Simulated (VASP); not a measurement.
Crystal: AlB3P4.

```
Al B P
1.0
    -3.21169    3.21169    3.21169
     3.21169   -3.21169    3.21169
     3.21169    3.21169   -3.21169
Al B P
1 3 4
Direct
  0.00000 0.00000 0.00000
  0.50000 0.50000 0.00000
  0.50000 0.00000 0.50000
  0.00000 0.50000 0.50000
  0.64970 0.64970 0.64970
  0.35030 0.00000 0.00000
  0.00000 0.35030 0.00000
  0.00000 0.00000 0.35030
```

The cell was built by a generator and needn't be a form met in nature.

```yaml
Program: VASP 6.6.1
Task: relaxation of cell and atoms
Functional: PBE
Potentials_or_basis: VASP PAW PBE potentials, release 64 (Al, B, P)
Cutoff: 520 eV
k_mesh: 3 × 3 × 3
Occupations: gaussian, width 0.15 eV
Spin: no spin polarisation
```

At the start: pressure 10.0 GPa; volume 16.56 Å³/atom.

**Question.** Where does the relaxation end?

**Answer.** Over 12 steps the energy falls by 1085.1 meV/atom and the volume is 11.55 Å³/atom (-30.3 %); space group I-43m (No. 217, to 0.05 Å).

Step by step:
```
step  energy change (eV)  largest force (eV/Å)  pressure (GPa)  volume (Å³)
   1              0.0000                9.0863            9.98       132.51
   2             -4.0541                0.3838          -17.05       153.31
   3             -4.6327                1.0419          -13.16       145.70
   4             -6.9603                1.0670          -10.29       121.16
   5             -8.3994                1.0132           -2.25        98.89
   6             -2.4613                0.8365           98.28        62.87
   7             -8.3399                1.5113            2.69        94.90
   8             -8.3531                1.4772            7.75        90.25
   9             -8.6205                0.0777            4.21        88.29
  10             -8.6325                0.0903            4.60        88.72
  11             -8.6748                0.0387           -1.37        93.77
  12             -8.6806                0.0142           -0.10        92.40
```

Final structure:
```
Al B P
1.0
    -2.84797    2.84797    2.84797
     2.84797   -2.84797    2.84797
     2.84797    2.84797   -2.84797
Al B P
1 3 4
Direct
  0.00000 0.00000 0.00000
  0.50000 0.50000 0.00000
  0.50000 0.00000 0.50000
  0.00000 0.50000 0.50000
  0.53057 0.53057 0.53057
  0.46943 0.00000 0.00000
  0.00000 0.46943 0.00000
  0.00000 0.00000 0.46943
```

Caveat: the k mesh is coarse (spacing up to 0.46 Å⁻¹), so the values aren't converged; the volume moved by over 15 % at a fixed basis, so the end points are rough; the relaxation stopped at a loose force limit of 0.08 eV/Å, so its end isn't a converged minimum.

The PBE cell relaxation behind this (8 atoms in its input) took 26 s of wall time on 4 MPI ranks of Intel Xeon Platinum 8488C (Sapphire Rapids). Launch command: `mpirun -np 4 vasp_std > vasp.out`. The host was shared with other jobs, which can slow a run.
